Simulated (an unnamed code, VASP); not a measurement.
# Si: VASP beside the unnamed code, part 3 of 3

Wanted: the spread between two codes on one cell, functional and k mesh. Of the first pair: The cell is taken from a series of runs on this material, whose earlier steps may have relaxed, scaled, displaced or heated it; both programs get it as it stands.

VASP 6.6.1 and the unnamed code.

So far. Step 4 (Comparison): The largest component of a force difference here is 4 meV/Å.

## 6. VASP: single point, LDA, start cell, pair 2

Level of this step: LDA; plane waves and PAW (Si) (VASP).

The same cell, functional (in two slightly different forms), mesh and smearing now go to VASP, with its own data sets.

The input, INCAR:

```
SYSTEM = Si
PREC = Accurate
ENCUT = 400
EDIFF = 1E-06
NELM = 120
ISMEAR = -1
SIGMA = 0.03
LREAL = .FALSE.
ALGO = Normal
GGA = PW92
NBANDS = 84
LORBIT = 11
LWAVE = .FALSE.
LCHARG = .FALSE.
ISIF = 2
LASPH = .TRUE.
GGA_COMPAT = .FALSE.
KPAR = 4
```

The input, POSCAR:

```
Si
1.0
    8.4978037057      0.0000000000      0.0000000000
    0.0000000000      8.4978037057      0.0000000000
    0.0000000000      0.0000000000      8.4978037057
Si
30
Direct
    0.5404504692      0.2842722760      0.5958377218
    0.0849184125      0.5655443649      0.5377807206
    0.3511980393      0.1162049671      0.2412881106
    0.6806296309      0.7053788494      0.0259203446
    0.6972605164      0.8066185378      0.3665704820
    0.7098224681      0.1098732480      0.4274772783
    0.8383609750      0.5589732553      0.3684426128
    0.5782038713      0.0915580450      0.0778159890
    0.6299220581      0.3151144805      0.8927586431
    0.2506271119      0.7986531856      0.5631252693
    0.8617576086      0.8259936618      0.6128309361
    0.4266235283      0.5495037496      0.5145586026
    0.6064218683      0.6419383395      0.7387258187
    0.5579805282      0.5603787949      0.2678382649
    0.5853068831      0.9070185976      0.6317834803
    0.3749138142      0.0744666530      0.5438433459
    0.1875315146      0.2890839898      0.5749819800
    0.9778008523      0.3599254709      0.2008953206
    0.7093871792      0.3148883390      0.2489957492
    0.3570667322      0.4686215566      0.7785689026
    0.8337450764      0.1745554559      0.6664554979
    0.0593826725      0.0880379244      0.2496733360
    0.7423327507      0.9521075422      0.8549539337
    0.0641340178      0.0195766224      0.5293906703
    0.0244410558      0.4399767433      0.7830176161
    0.2573437886      0.4059206496      0.3001149577
    0.7896775723      0.4528917275      0.6203937138
    0.7982713222      0.9535834529      0.1458542752
    0.8403952653      0.4856254796      0.9986196433
    0.4142157341      0.4034937872      0.0797346024
```

The input, KPOINTS:

```
Automatic mesh
0
Gamma
2 2 2
0 0 0
```

PAW data sets: Si (LDA family, release 64).

Launch:

```sh
$ mpirun -np 4 vasp_std
```

Numbers of over 12 decimals in the logs are rounded to 6 here.

The program printed:

```text
[banner, memory and clock lines left out]
running    4 mpi-ranks, on    1 nodes
[...]
[... a notice as in an earlier step ...]

 [... a notice as in an earlier step ...]

 LDA part: xc-table for (Slater(with rela. corr.)+PW92), standard interpolation
 POSCAR, INCAR and KPOINTS ok, starting setup
[...]
entering main loop
       N       E                     dE             d eps       ncg     rms          rms(c)
DAV:   1     0.267464101970E+03    0.26746E+03   -0.39223E+04  1344   0.958E+02
DAV:   2    -0.134670299310E+03   -0.40213E+03   -0.38223E+03  1620   0.167E+02
DAV:   3    -0.163043728998E+03   -0.28373E+02   -0.27092E+02  1736   0.392E+01
DAV:   4    -0.164093695956E+03   -0.10500E+01   -0.10377E+01  1832   0.861E+00
[...]
DAV:  15    -0.160789585926E+03   -0.20459E-04   -0.14434E-05  1592   0.859E-03    0.525E-03
DAV:  16    -0.160789589541E+03   -0.36151E-05   -0.25075E-06  1320   0.380E-03    0.280E-03
DAV:  17    -0.160789590230E+03   -0.68908E-06   -0.46979E-07   992   0.192E-03
   1 F= -.16078959E+03 E0= -.16076769E+03  d E =-.437970E-01
```

From OUTCAR (step 6):

```text
  Total       -6.3338605    -11.2273387    -10.2686723      0.5692915     -1.6303781     -0.8507371
  in kB      -16.5370861    -29.3134761    -26.8104926      1.4863641     -4.2567567     -2.2211909
  external PRESSURE =     -24.2203516 kB  Pullay stress =       0.0000000 kB

 POSITION                                       TOTAL-FORCE (eV/Angst)
 -----------------------------------------------------------------------------------
      4.59264      2.41569      5.06331         0.528806      0.714161      0.631003
      0.72162      4.80588      4.56996        -0.519349      1.092635     -0.147455
      2.98441      0.98749      2.05042        -0.550357      0.481646      0.766755
      5.78386      5.99417      0.22027        -0.201452      0.147246     -0.034705
      5.92518      6.85449      3.11504        -0.057531      0.343179      0.827767
      6.03193      0.93368      3.63262        -0.252943     -0.279060      0.301984
      7.12423      4.75005      3.13095         0.963373     -0.269576      0.623293
      4.91346      0.77804      0.66126        -0.047220      1.051686     -0.594568
      5.35295      2.67778      7.58649        -0.375425     -0.341210      0.003940
      2.12978      6.78680      4.78533         0.088006     -0.569381     -0.052225
      7.32305      7.01913      5.20772         0.731550     -0.499171     -0.323420
      3.62536      4.66957      4.37262        -0.214617      0.285257     -0.438601
      5.15325      5.45507      6.27755        -0.211832     -0.129266      0.318389
      4.74161      4.76199      2.27604         0.424754      0.426383     -0.687682
[...]
-----------------------------------------------------------------------------------
    total drift:                                0.000152      0.000033     -0.000026

  FREE ENERGIE OF THE ION-ELECTRON SYSTEM (eV)
  ---------------------------------------------------
  free  energy   TOTEN  =      -160.7895902300 eV

  energy  without entropy=     -160.7457932280  energy(sigma->0) =     -160.76769173

[... 1 part as in an earlier step ...]

[... 2 further parts left out ...]
[key lines of the parts left out:]
E-fermi :   5.7543
```

The run ends at a pressure of -2.42 GPa, with forces up to 1.3 eV/Å.

## 7. Side by side

What differs besides the data sets and the points named for the pairs above, as far as they apply: the cutoff is 420 eV in the unnamed code and 400 eV in VASP. Total energies have different zeros and are not compared.

Forces on 9 of the 30 atoms, those with the largest forces and the largest differences (eV/Å; atoms numbered as in POSCAR):

```tsv
atom	unnamed code x, y, z	VASP x, y, z
Si1	0.530, 0.711, 0.627	0.529, 0.714, 0.631
Si2	-0.517, 1.092, -0.149	-0.519, 1.093, -0.147
Si3	-0.554, 0.480, 0.771	-0.550, 0.482, 0.767
Si7	0.962, -0.266, 0.624	0.963, -0.270, 0.623
Si8	-0.041, 1.049, -0.596	-0.047, 1.052, -0.595
Si16	0.078, -0.673, -1.127	0.077, -0.677, -1.126
Si26	-0.735, -0.449, 0.785	-0.736, -0.449, 0.783
Si28	1.030, -0.541, 0.357	1.029, -0.542, 0.357
Si30	0.241, -0.108, -1.178	0.240, -0.108, -1.175
```

The forces differ by 2.0 meV/Å r.m.s., which is 0.4 % of the r.m.s. force of 0.510 eV/Å (both taken over all components).

## 8. The unnamed code: relaxation, LDA

This run makes the geometry at which the two programs are then compared.

The structure compared here is the end of the unnamed-code relaxation.

This is the run of step 5 again, met here at its other cell.

## 9. VASP: single point, LDA, relaxed atoms in a fixed cell, pair 3

The same cell, functional (in two slightly different forms), mesh and smearing now go to VASP, with its own data sets.

INCAR is that of step 6.

The input, POSCAR:

```
Si
1.0
    8.4978037057      0.0000000000      0.0000000000
    0.0000000000      8.4978037057      0.0000000000
    0.0000000000      0.0000000000      8.4978037057
Si
30
Direct
    0.5586549674      0.3003664806      0.6493526570
    0.0388987614      0.6266933108      0.5778725861
    0.3238989248      0.0906383277      0.2648714679
    0.7344287362      0.6678970420      0.0352449205
    0.6895595173      0.8573482728      0.4104048475
    0.7020545715      0.1334445445      0.4878712358
    0.8557338694      0.5807741899      0.3733363460
    0.5711324777      0.0894020219      0.1193204182
    0.6132572331      0.2779148187      0.9187579245
    0.2914134193      0.7273449498      0.5792767859
    0.8751780426      0.8376207983      0.6186900988
    0.3629014803      0.5259569704      0.4079627567
    0.6161269094      0.6667284457      0.7829672966
    0.5783068672      0.5485812941      0.2322988002
    0.5584459825      0.9076576669      0.6540566892
    0.3278411981      0.0434173283      0.5448089416
    0.2890384107      0.3425522914      0.6092156325
    0.9614223499      0.3352716988      0.2126843373
    0.6862419911      0.2934420072      0.2725661541
    0.3695128641      0.5467359285      0.7856913814
    0.9152878227      0.1792572608      0.6563276705
    0.0287578393      0.0603334939      0.2253607390
    0.7693955284      0.0136734340      0.8236217467
    0.0569886919      0.0087616040      0.4983258570
    0.0030650676      0.4174473006      0.7486309198
    0.2390124452      0.3569238201      0.2309095360
    0.7518521174      0.4906087879      0.6158296164
    0.8009974591      0.9293744364      0.0940392106
    0.8522553980      0.4246472460      0.9768455141
    0.4084624294      0.4389641030      0.0311058637
```

KPOINTS is that of step 6.

Launch:

```sh
$ mpirun -np 4 vasp_std
```

The program printed:

```text
[... set-up lines as in an earlier step ...]
 entering main loop
       N       E                     dE             d eps       ncg     rms          rms(c)
DAV:   1     0.268877629541E+03    0.26888E+03   -0.39295E+04  1344   0.958E+02
DAV:   2    -0.141188272382E+03   -0.41007E+03   -0.38863E+03  1620   0.167E+02
DAV:   3    -0.169525902571E+03   -0.28338E+02   -0.27490E+02  1704   0.395E+01
DAV:   4    -0.170510491558E+03   -0.98459E+00   -0.97616E+00  1840   0.856E+00
[...]
DAV:  14    -0.165919861923E+03   -0.64971E-05   -0.12887E-05  1808   0.924E-03    0.113E-02
DAV:  15    -0.165919867121E+03   -0.51974E-05   -0.38153E-06  1408   0.460E-03    0.390E-03
DAV:  16    -0.165919868057E+03   -0.93590E-06   -0.62346E-07  1136   0.202E-03
   1 F= -.16591987E+03 E0= -.16590923E+03  d E =-.212840E-01
```

OUTCAR, selected parts (step 9):

```text
  Total        0.7007781     -1.5095767      4.3174691      4.2664063     -1.6938062     -1.6566331
  in kB        1.8296625     -3.9413561     11.2724869     11.1391667     -4.4223613     -4.3253059
  external PRESSURE =       3.0535978 kB  Pullay stress =       0.0000000 kB

 POSITION                                       TOTAL-FORCE (eV/Angst)
 -----------------------------------------------------------------------------------
      4.74734      2.55246      5.51807        -0.005502      0.021644      0.000150
      0.33055      5.32552      4.91065        -0.023326     -0.009215      0.003719
      2.75243      0.77023      2.25083         0.010917     -0.000122      0.005358
      6.24103      5.67566      0.29950         0.009901      0.002174      0.017250
      5.85974      7.28558      3.48754         0.003660     -0.016894     -0.006800
      5.96592      1.13399      4.14583        -0.009911      0.008477     -0.013297
      7.27186      4.93531      3.17254        -0.000158      0.025661      0.012685
      4.85337      0.75972      1.01396         0.004792      0.011473      0.006838
      5.21134      2.36167      7.80742         0.006650     -0.011647      0.006721
      2.47637      6.18083      4.92258         0.007758      0.013680     -0.004782
      7.43709      7.11794      5.25751         0.018918     -0.017673     -0.007995
      3.08387      4.46948      3.46679        -0.004211     -0.003641     -0.001939
      5.23573      5.66573      6.65350        -0.005377     -0.008101     -0.013242
      4.91434      4.66174      1.97403         0.005412     -0.009299     -0.013929
[...]
-----------------------------------------------------------------------------------
    total drift:                               -0.000026     -0.000131     -0.000144

  FREE ENERGIE OF THE ION-ELECTRON SYSTEM (eV)
  ---------------------------------------------------
  free  energy   TOTEN  =      -165.9198680568 eV

  energy  without entropy=     -165.8985840688  energy(sigma->0) =     -165.90922606

[... 2 parts as in an earlier step ...]

[... 1 further part left out ...]
[key lines of the parts left out:]
E-fermi :   5.5891
```

The run ends at a pressure of 0.31 GPa, with forces up to 0.040 eV/Å.

## 10. Side by side

The largest component of a force difference here is 5 meV/Å.

## 11. Results

| Item | Value |
| --- | --- |
| difference in pressure (single point, LDA, pair 1) | 0.0084 GPa |
| r.m.s. force difference (single point, LDA, start cell, pair 2) | 0.39 % of the r.m.s. force |
| r.m.s. force difference (single point, LDA, relaxed atoms in a fixed cell, pair 3) | 1.7 meV/Å |

In words: The r.m.s. force difference is 1.7 meV/Å (single point, LDA, relaxed atoms in a fixed cell, pair 3), within the 12 meV/Å picked in this series as the mark of a large difference. Pairs 1 and 3 hold one cell, so they aren't independent. Such differences can come from data sets, numerical settings and the points named under the comparisons, not from the functional's error against experiment.

[Lines on the potential files, build, host, timing and source positions are cut from VASP's logs without a mark.]

[Logs are printed without paths, hosts, clocks, repeated set-up lines and the standing remarks that a program may print on its own settings, such as how far it seeks lower states.]

[Hosts, paths, dates, database ids (printed as entryN), source tags and the programs' standing remarks are cut or masked in the printed files.]

[VASP runs that did not converge can be left out without a line of their own.]
